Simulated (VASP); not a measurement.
Computed with PBE GGA, VASP's PBE PAW potentials (set 64) (plane waves; VASP 6.6.1).

VASP ran on this input.

File POSCAR:
```
NaI
1.0
  0.0000000000   3.2350000000   3.2350000000
  3.2350000000   0.0000000000   3.2350000000
  3.2350000000   3.2350000000   0.0000000000
Na I
1 1
Direct
 -0.0108191654   0.0108191654   0.0262751159
  0.5000000000   0.5000000000   0.5000000000
```

KPOINTS:
```
Automatic mesh
0
Gamma
6 6 6
0 0 0
```

### INCAR
```
ISMEAR = 0   ! Gaussian
LMAXMIX = 4   ! l cut-off of mixed one-centre charges
LCHARG = .FALSE.
LASPH = .TRUE.
SYSTEM = NaI
EDIFF = 1E-6   ! SCF stop (eV)
SIGMA = 0.05
PREC = Accurate
NSW = 40   ! most ionic steps
EDIFFG = -0.01
LREAL = .FALSE.
ENCUT = 400   ! plane-wave cut-off (eV)
ISIF = 2   ! forces and stress, cell fixed
IBRION = 2
NELM = 100   ! most electronic steps
ALGO = Normal
GGA = PE   ! PBE
LWAVE = .FALSE.
```

POTCAR, in this order: Na_pv I (PBE.64 set). Program: vasp_std.

The resulting files:

### OSZICAR
```
       N       E                     dE             d eps       ncg     rms          rms(c)
DAV:   1     0.689287733988E+02    0.68929E+02   -0.54379E+03  1496   0.104E+03
DAV:   2     0.495150812324E+00   -0.68434E+02   -0.64092E+02  1571   0.214E+02
DAV:   3    -0.527841538891E+01   -0.57736E+01   -0.57450E+01  1860   0.630E+01
DAV:   4    -0.544096527337E+01   -0.16255E+00   -0.16248E+00  1760   0.111E+01
DAV:   5    -0.544526616333E+01   -0.43009E-02   -0.43008E-02  1810   0.185E+00    0.165E+00
DAV:   6    -0.538357138752E+01    0.61695E-01   -0.87151E-02  1721   0.196E+00    0.113E+00
DAV:   7    -0.537465626790E+01    0.89151E-02   -0.73915E-02  1727   0.167E+00    0.592E-01
DAV:   8    -0.537673844239E+01   -0.20822E-02   -0.52068E-03  1532   0.693E-01    0.153E-01
DAV:   9    -0.537670563052E+01    0.32812E-04   -0.14252E-04  1697   0.132E-01    0.424E-02
DAV:  10    -0.537672273201E+01   -0.17101E-04   -0.41725E-05  1700   0.790E-02    0.691E-03
DAV:  11    -0.537672313071E+01   -0.39870E-06   -0.46085E-06  1640   0.248E-02
   1 F= -.53767231E+01 E0= -.53767231E+01  d E =-.537672E+01
       N       E                     dE             d eps       ncg     rms          rms(c)
DAV:   1    -0.537785155582E+01   -0.11288E-02   -0.16109E-01  1685   0.309E+00    0.452E-02
DAV:   2    -0.537810250433E+01   -0.25095E-03   -0.25958E-03  1529   0.487E-01    0.162E-02
DAV:   3    -0.537810601410E+01   -0.35098E-05   -0.58112E-05  1789   0.811E-02    0.910E-03
DAV:   4    -0.537810514903E+01    0.86506E-06   -0.61413E-06  1568   0.214E-02
   2 F= -.53781051E+01 E0= -.53781051E+01  d E =-.138202E-02
       N       E                     dE             d eps       ncg     rms          rms(c)
DAV:   1    -0.537904079125E+01   -0.93478E-03   -0.14519E+00  1682   0.933E+00    0.137E-01
DAV:   2    -0.538137088781E+01   -0.23301E-02   -0.24114E-02  1520   0.148E+00    0.478E-02
DAV:   3    -0.538140584669E+01   -0.34959E-04   -0.56273E-04  1775   0.256E-01    0.271E-02
DAV:   4    -0.538139956697E+01    0.62797E-05   -0.57326E-05  1643   0.723E-02    0.800E-03
DAV:   5    -0.538140089129E+01   -0.13243E-05   -0.87711E-06  1619   0.213E-02    0.720E-03
DAV:   6    -0.538140101095E+01   -0.11966E-06   -0.26335E-07   802   0.584E-03
   3 F= -.53814010E+01 E0= -.53814010E+01  d E =-.467788E-02
       N       E                     dE             d eps       ncg     rms          rms(c)
DAV:   1    -0.537407810106E+01    0.73228E-02   -0.58355E+00  1682   0.190E+01    0.281E-01
DAV:   2    -0.538429013559E+01   -0.10212E-01   -0.10570E-01  1535   0.306E+00    0.983E-02
DAV:   3    -0.538445113292E+01   -0.16100E-03   -0.25053E-03  1772   0.530E-01    0.579E-02
DAV:   4    -0.538442337673E+01    0.27756E-04   -0.24680E-04  1673   0.166E-01    0.178E-02
DAV:   5    -0.538442876490E+01   -0.53882E-05   -0.34974E-05  1613   0.429E-02    0.129E-02
DAV:   6    -0.538442925249E+01   -0.48759E-06   -0.12081E-06  1154   0.132E-02
   4 F= -.53844293E+01 E0= -.53844293E+01  d E =-.770612E-02
       N       E                     dE             d eps       ncg     rms          rms(c)
DAV:   1    -0.538426928178E+01    0.15948E-03   -0.14127E-01  1682   0.290E+00    0.455E-02
DAV:   2    -0.538449038501E+01   -0.22110E-03   -0.22855E-03  1541   0.457E-01    0.132E-02
DAV:   3    -0.538449331832E+01   -0.29333E-05   -0.50437E-05  1774   0.752E-02    0.728E-03
DAV:   4    -0.538449283019E+01    0.48813E-06   -0.53442E-06  1550   0.201E-02
   5 F= -.53844928E+01 E0= -.53844928E+01  d E =-.776970E-02
```

### OUTCAR
```
------------------------ aborting loop because EDIFF is reached ----------------------------------------
  FORCE on cell =-STRESS in cart. coord.  units (eV):
  Direction    XX          YY          ZZ          XY          YZ          ZX
  --------------------------------------------------------------------------------------
  Total        0.1465638      0.1468895      0.1465564      0.0000168      0.0000000      0.0000000
  in kB        3.4680423      3.4757489      3.4678672      0.0003968      0.0000000      0.0000000
  external PRESSURE =       3.4705528 kB  Pullay stress =       0.0000000 kB
  volume of cell :       67.71
      direct lattice vectors                 reciprocal lattice vectors
     0.000000000  3.235000000  3.235000000    -0.154559505  0.154559505  0.154559505
     3.235000000  0.000000000  3.235000000     0.154559505 -0.154559505  0.154559505
     3.235000000  3.235000000  0.000000000     0.154559505  0.154559505 -0.154559505
  FREE ENERGIE OF THE ION-ELECTRON SYSTEM (eV)
  ---------------------------------------------------
  free  energy   TOTEN  =        -5.3844928302 eV

  energy  without entropy=       -5.3844928302  energy(sigma->0) =       -5.38449283

 reached required accuracy - stopping structural energy minimisation
```
(Selected blocks of OUTCAR.)

**CONTCAR**
```
NaI
   1.00000000000000
     0.0000000000000000    3.2349999999999999    3.2349999999999999
     3.2349999999999999    0.0000000000000000    3.2349999999999999
     3.2349999999999999    3.2349999999999999    0.0000000000000000
  Na              I
     1     1
Direct
     0.9949151874527674    0.0050848125472326    0.0133329033324217
     0.4942656471472316    0.5057343528527684    0.5129422125675773
```

### OUTCAR
```
 val. band max:        0.8154993035   @ k =   0.0000   0.0000   0.0000

 cond. band min:       4.4585692764   @ k =   0.0000   0.0000   0.0000


 Fermi energy:         1.0820195460

 k-point     1 :       0.0000    0.0000    0.0000
  band No.  band energies     occupation
      1     -21.6185      2.00000
      2     -21.6185      2.00000
      3     -21.6185      2.00000
      4     -10.2053      2.00000
      5       0.8155      2.00000
      6       0.8155      2.00000
      7       0.8155      2.00000
      8       4.4586      0.00000
      9       8.7446      0.00000
     10       8.7446      0.00000
     11       8.7446      0.00000

 k-point     2 :       0.1667    0.0000    0.0000
  band No.  band energies     occupation
      1     -21.6198      2.00000
      2     -21.6185      2.00000
      3     -21.6185      2.00000
      4     -10.1311      2.00000
      5       0.0807      2.00000
      6       0.7402      2.00000
      7       0.7402      2.00000
      8       5.2706      0.00000
      9       8.2630      0.00000
     10       8.9342      0.00000
     11       8.9342      0.00000

 k-point     3 :       0.0000    0.0000    0.1667
  band No.  band energies     occupation
      1     -21.6198      2.00000
      2     -21.6185      2.00000
      3     -21.6185      2.00000
      4     -10.1311      2.00000
      5       0.0807      2.00000
      6       0.7402      2.00000
      7       0.7402      2.00000
      8       5.2706      0.00000
      9       8.2630      0.00000
     10       8.9342      0.00000
     11       8.9342      0.00000

 k-point     4 :       0.3333    0.0000    0.0000
  band No.  band energies     occupation
      1     -21.6225      2.00000
      2     -21.6188      2.00000
      3     -21.6187      2.00000
      4      -9.9738      2.00000
      5      -0.9501      2.00000
      6       0.5994      2.00000
      7       0.5994      2.00000
      8       5.9188      0.00000
      9       8.5159      0.00000
...
```

Unless said otherwise, spin-orbit coupling is left out, though it shifts the bands of the heavy elements here.

The compound is NaI in the rock salt structure. In the starting cell atoms are displaced from their ideal sites. This run relaxes the ions in a fixed cell. Symmetry was kept, so distortions that lower it aren't found.
